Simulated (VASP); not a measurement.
# EuHg2 (P6/mmm) in VASP: single point with PBEsol

Aim: the single point of EuHg2 with PBEsol.

All numbers are computed with VASP 6.6.1; they aren't measurements. Logs are shortened: lines on timing, memory, paths and dates and some standing lists are left out, and cuts for length are marked.

## (1) The cell of the first run

Symmetry: P6/mmm, No. 191, hexagonal system. The conventional cell has a = 4.984 Å, b = 4.984 Å, c = 3.638 Å, α = 90.00°, β = 90.00°, γ = 120.00°. Within 4.5 Å of Eu (site symmetry 6/mmm) lie 12 Hg at 3.40 Å and 2 Eu at 3.64 Å. Hg (site symmetry -6m2) has 5 Hg at 2.88 to 3.64 Å and 6 Eu at 3.40 Å within 3.8 Å.

## (2) Single point, PBEsol, collinear spin, ferromagnetic start (26.09 Å³/atom)

Contents of INCAR:

```
SYSTEM = EuHg2
PREC = Accurate ; ENCUT = 520
EDIFF = 1E-6 ; ISMEAR = 0
SIGMA = 0.05 ; LREAL = .False.
LASPH = .True. ; NELM = 150
ALGO = Normal ; ISIF = 2
LWAVE = .False. ; LCHARG = .True.
ISPIN = 2 ; MAGMOM = 7.49 0 0
LORBIT = 11 ; LMAXMIX = 6
GGA = PS ; LELF = .True.
LVHAR = .True. ; NBANDS = 32
```

Contents of KPOINTS:

```
regular mesh
0
Gamma
  8 8 6
  0 0 0
```

Contents of POSCAR:

```
EuHg2
1.0
    4.9843065703      0.0000000000      0.0000000000
   -2.4921532851      4.3165361101      0.0000000000
    0.0000000000      0.0000000000      3.6380141971
Eu Hg
1 2
Direct
    0.0000000000      0.0000000000      0.0000000000
    0.3333333333      0.6666666667      0.5000000000
    0.6666666667      0.3333333333      0.5000000000
```

Potentials or basis: VASP PAW PBE potentials, release 64 (Eu, Hg).

Started as:

```console
$ cat potpaw_PBE.64/Eu/POTCAR potpaw_PBE.64/Hg/POTCAR > POTCAR
$ mpirun -np 1 vasp_std > vasp.out
```

OUTCAR:

```text
SYSTEM = EuHg2
   PREC = Accurate
   ENCUT = 520
   EDIFF = 1E-6
   ISMEAR = 0
   LREAL = .False.
   LASPH = .True.
   NELM = 150
   ISIF = 2
   ISPIN = 2
   LORBIT = 11
   GGA = PS

 ion  position               nearest neighbor table
   1  0.000  0.000  0.000-   2 3.40   3 3.40   2 3.40   3 3.40   2 3.40   2 3.40   3 3.40   3 3.40
                             3 3.40   3 3.40   2 3.40   2 3.40
   2  0.333  0.667  0.500-   3 2.88   3 2.88   3 2.88   1 3.40   1 3.40   1 3.40   1 3.40   1 3.40
                             1 3.40
   3  0.667  0.333  0.500-   2 2.88   2 2.88   2 2.88   1 3.40   1 3.40   1 3.40   1 3.40   1 3.40
                             1 3.40

  LATTYP: Found a hexagonal cell.
 ALAT       =     4.9843065703
 C/A-ratio  =     0.7298937467

  Lattice vectors:

 A1 = (   4.9843065703,   0.0000000000,   0.0000000000)
 A2 = (  -2.4921532851,   4.3165361101,   0.0000000000)
 A3 = (   0.0000000000,   0.0000000000,   3.6380141971)

Analysis of symmetry for initial positions (statically):
=====================================================================
 Subroutine PRICEL returns:
 Original cell was already a primitive cell.

 Routine SETGRP: Setting up the symmetry group for a
 hexagonal supercell.

 Subroutine GETGRP returns: Found 24 space group operations
 (whereof 24 operations were pure point group operations)
 out of a pool of 24 trial point group operations.

The static configuration has the point symmetry D_6h.

Analysis of symmetry for dynamics (positions and initial velocities):
=====================================================================
 Subroutine PRICEL returns:
 Original cell was already a primitive cell.

 Routine SETGRP: Setting up the symmetry group for a
 hexagonal supercell.

 Subroutine GETGRP returns: Found 24 space group operations
 (whereof 24 operations were pure point group operations)
 out of a pool of 24 trial point group operations.

The dynamic configuration has the point symmetry D_6h.

Analysis of structural, dynamic, and magnetic symmetry:
=====================================================================
 Subroutine PRICEL returns:
 Original cell was already a primitive cell.

 Routine SETGRP: Setting up the symmetry group for a
 hexagonal supercell.

 Subroutine GETGRP returns: Found 24 space group operations
 (whereof 24 operations were pure point group operations)
 out of a pool of 24 trial point group operations.

The overall configuration has the point symmetry D_6h.

 Subroutine INISYM returns: Found 24 space group operations
 (whereof 24 operations are pure point group operations),
 and found     1 'primitive' translations

----------------------------------------------------------------------------------------

                                     Primitive cell

  volume of cell :      78.2717

  direct lattice vectors                    reciprocal lattice vectors
     4.984306570  0.000000000  0.000000000     0.200629714  0.115833619  0.000000000
    -2.492153285  4.316536110  0.000000000     0.000000000  0.231667238  0.000000000
     0.000000000  0.000000000  3.638014197     0.000000000  0.000000000  0.274875233

  length of vectors
     4.984306570  4.984306570  3.638014197     0.231667238  0.231667238  0.274875233

  position of ions in fractional coordinates (direct lattice)
     0.000000000  0.000000000  0.000000000
     0.333333333  0.666666667  0.500000000
     0.666666667  0.333333333  0.500000000

  ion indices of the primitive-cell ions
   primitive index   ion index
                 1           1
                 2           2
                 3           3

----------------------------------------------------------------------------------------

 KPOINTS: regular mesh

Automatic generation of k-mesh.
 Grid dimensions read from file:
 generate k-points for:    8    8    6

 Generating k-lattice:

  Cartesian coordinates                     Fractional coordinates (reciprocal lattice)
     0.025078714  0.014479202  0.000000000     0.125000000  0.000000000  0.000000000
     0.000000000  0.028958405  0.000000000     0.000000000  0.125000000  0.000000000
     0.000000000  0.000000000  0.045812539     0.000000000  0.000000000  0.166666667

  Length of vectors
     0.028958405  0.028958405  0.045812539

  Shift w.r.t. Gamma in fractional coordinates (k-lattice)
     0.000000000  0.000000000  0.000000000

 Subroutine IBZKPT returns following result:
 ===========================================

 Found     40 irreducible k-points:

 Following reciprocal coordinates:
            Coordinates               Weight
  0.000000  0.000000  0.000000      1.000000
  0.125000 -0.000000  0.000000      6.000000
  0.250000 -0.000000  0.000000      6.000000
  0.375000 -0.000000  0.000000      6.000000
  0.500000 -0.000000  0.000000      3.000000
  0.125000  0.125000  0.000000      6.000000
[... 16 lines left out ...]
  0.250000 -0.000000  0.333333     12.000000
  0.375000 -0.000000  0.333333     12.000000
 [... further k-points ...]
   k-points           NKPTS =     40   k-points in BZ     NKDIM =     40   number of bands    NBANDS=     32
   number of dos      NEDOS =    301   number of ions     NIONS =      3
   total plane-waves  NPLWV =  44800
   dimension x,y,z NGX =    40 NGY =   40 NGZ =   28
   dimension x,y,z NGXF=    80 NGYF=   80 NGZF=   56
   ions per type =               1   2
   NGX,Y,Z   is equivalent  to a cutoff of  13.34, 13.34, 12.80 a.u.
   NGXF,Y,Z  is equivalent  to a cutoff of  26.68, 26.68, 25.59 a.u.
 SYSTEM =  EuHg2
   PREC   = accura    normal or accurate (medium, high low for compatibility)
   ISTART =      0    job   : 0-new  1-cont  2-samecut
   ICHARG =      2    charge: 1-file 2-atom 10-const
   ISPIN  =      2    spin polarized calculation?
   LNONCOLLINEAR =      F non collinear calculations
   LSORBIT =      F    spin-orbit coupling
   LASPH  =      T    aspherical Exc in radial PAW
   ENCUT  =  520.0 eV  38.22 Ry    6.18 a.u.   9.27  9.27  6.76*2*pi/ulx,y,z
   NELM   =    150;   NELMIN=  2; NELMDL= -5     # of ELM steps
   EDIFF  = 0.1E-05   stopping-criterion for ELM
   LREAL  =      F    real-space projection
   EDIFFG = 0.1E-04   stopping-criterion for IOM
   NSW    =      0    number of steps for IOM
   IBRION =     -1    ionic relax: 0-MD 1-quasi-New 2-CG
   NFREE  =      0    steps in history (QN), initial steepest desc. (CG)
   ISIF   =      2    stress and relaxation
   ISYM   =      2    0-nonsym 1-usesym 2-fastsym
   POTIM  = 0.5000    time-step for ionic-motion
   TEBEG  =    0.0;   TEEND  =   0.0 temperature during run
   PSTRESS=    0.0 pullay stress
   NELECT =      41.0000    total number of electrons
   NUPDOWN=      -1.0000    fix difference up-down
   EMIN   =  10.00;   EMAX   =-10.00  energy-range for DOS
   EFERMI =   0.00;   METHOD = LEGACY
   ISMEAR =     0;   SIGMA  =   0.05  broadening in eV -4-tet -1-fermi 0-gaus
   EFERMI_NEDOS =   21; number of points for ismear=-14 and -15
   IALGO  =     38    algorithm
   IMIX   =      4    mixing-type and parameters
     AMIX     =   0.40;   BMIX     =  1.00
     AMIX_MAG =   1.60;   BMIX_MAG =  1.00
  volume/ion in A,a.u.               =      26.09       176.07
  Fermi-wavevector in a.u.,A,eV,Ry     =   1.319678  2.493830 23.695223  1.741550
  Thomas-Fermi vector in A             =   2.449559
   LORBIT       =     11    0 simple, 1 ext, 2 COOP (PROOUT), +10 PAW based schemes
   GGA     = PS    functional components
   LHFCALC =     F    Hartree Fock is set to
   AEXX    =    0.0000 exact exchange contribution
   IVDW    =     0    specifies the selected vdW correction
   LEPSILON=     F    determine dielectric tensor
   LRPA    =     F    only Hartree local field effects (RPA)
 spin polarized calculation
 Gauss-broadening in eV      SIGMA  =   0.05
  energy-cutoff  :      520.00
  volume of cell :       78.27
 maximum number of plane-waves:      2137
 NGX is ok and might be reduce to    40
   NGX = 19   NGY = 19   NGZ = 13

 number of electron      41.0000003 magnetization       7.0048770

 Free energy of the ion-electron system (eV)
  ---------------------------------------------------
  ext. energy  EPLUGINS =         0.00000000
  ---------------------------------------------------
  free energy    TOTEN  =       -14.53714411 eV

  energy without entropy =      -14.53438069  energy(sigma->0) =      -14.53576240

 E-fermi :   3.0782     XC(G=0): -10.7115

 val. band max:        3.0561902589   @ k =   0.5000  -0.0000   0.5000
 cond. band min:       3.0867822181   @ k =   0.5000  -0.0000   0.1667
 fundamental gap:      0.0305919592
 Fermi energy:         3.0781569582

 spin component 1

 k-point     1 :       0.0000    0.0000    0.0000
  band No.  band energies     occupation
      1     -38.4124      1.00000
      2     -17.1775      1.00000
      3     -17.1775      1.00000
      4     -17.0004      1.00000
      5      -5.5313      1.00000
      6      -4.6388      1.00000
[... 829 lines left out ...]
     31       8.7129      0.00000
     32       9.9166      0.00000

 [... further k-points ...]

 spin component 2

 k-point     1 :       0.0000    0.0000    0.0000
  band No.  band energies     occupation
      1     -35.3597      1.00000
      2     -14.9639      1.00000
      3     -14.9639      1.00000
      4     -14.7149      1.00000
      5      -5.4284      1.00000
      6      -4.5882      1.00000
[... 829 lines left out ...]
     31       9.5300      0.00000
     32      10.6236      0.00000

 [... further k-points ...]

------------------------ aborting loop because EDIFF is reached ----------------------------------------

  FORCE on cell =-STRESS in cart. coord.  units (eV):
  Direction    XX          YY          ZZ          XY          YZ          ZX
  --------------------------------------------------------------------------------------
  -------------------------------------------------------------------------------------
  Total       -0.7578274     -0.7578274     -0.8423510     -0.0000000     -0.0000000      0.0000000
  in kB      -15.5123055    -15.5123055    -17.2424576     -0.0000000     -0.0000000      0.0000000
  external PRESSURE =     -16.0890229 kB  Pullay stress =       0.0000000 kB

 VOLUME and BASIS-vectors are now :
 -----------------------------------------------------------------------------
  energy-cutoff  :      520.00
  volume of cell :       78.27
      direct lattice vectors                 reciprocal lattice vectors
     4.984306570  0.000000000  0.000000000     0.200629714  0.115833619  0.000000000
    -2.492153285  4.316536110  0.000000000     0.000000000  0.231667238  0.000000000
     0.000000000  0.000000000  3.638014197     0.000000000  0.000000000  0.274875233

 POSITION                                       TOTAL-FORCE (eV/Angst)
 -----------------------------------------------------------------------------------
      0.00000      0.00000      0.00000         0.000000      0.000000      0.000000
     -0.00000      2.87769      1.81901        -0.000000      0.000000      0.000000
      2.49215      1.43885      1.81901         0.000000     -0.000000      0.000000
 -----------------------------------------------------------------------------------
    total drift:                                0.000000     -0.000000      0.000000

  FREE ENERGIE OF THE ION-ELECTRON SYSTEM (eV)
  ---------------------------------------------------
  free  energy   TOTEN  =       -14.5371441084 eV

  energy  without entropy=      -14.5343806883  energy(sigma->0) =      -14.53576240

 total charge

# of ion       s       p       d       f       tot
--------------------------------------------------
    1        2.044   5.708   0.310   6.622  14.685
    2        0.866   0.421   9.250   0.000  10.537
    3        0.866   0.421   9.250   0.000  10.537
--------------------------------------------------
tot          3.776   6.551  18.810   6.622  35.759

 magnetization (x)

# of ion       s       p       d       f       tot
--------------------------------------------------
    1       -0.006  -0.096   0.082   6.601   6.581
    2       -0.014   0.013   0.000   0.000  -0.001
    3       -0.014   0.013   0.000   0.000  -0.001
--------------------------------------------------
tot         -0.034  -0.070   0.083   6.601   6.580
```

Wall time 7.4 min (1 thread of Oxide Virtual Turin-like, shared host); peak memory 0.31 GiB.

Results:

```yaml
Free_energy: -14.5371 eV
Pressure: -1.6 GPa
Band_gap_on_the_k_mesh: zero (filled and empty bands overlap)
Net_moment: 7.00 μB per cell
Site_moments: Eu +6.58; Hg -0.00 μB
Valence_electrons_inside_the_program's_atomic_spheres: Eu 14.69; Hg 10.54
```

Caveat: the PAW data sets were made with another functional, which shifts forces and pressure a little; spin-orbit coupling is left out, which moves the levels of the heavy elements; semilocal functionals describe open f shells poorly, which spoils levels, moments and volumes. The state reached can hang on the start; a lower one may exist.
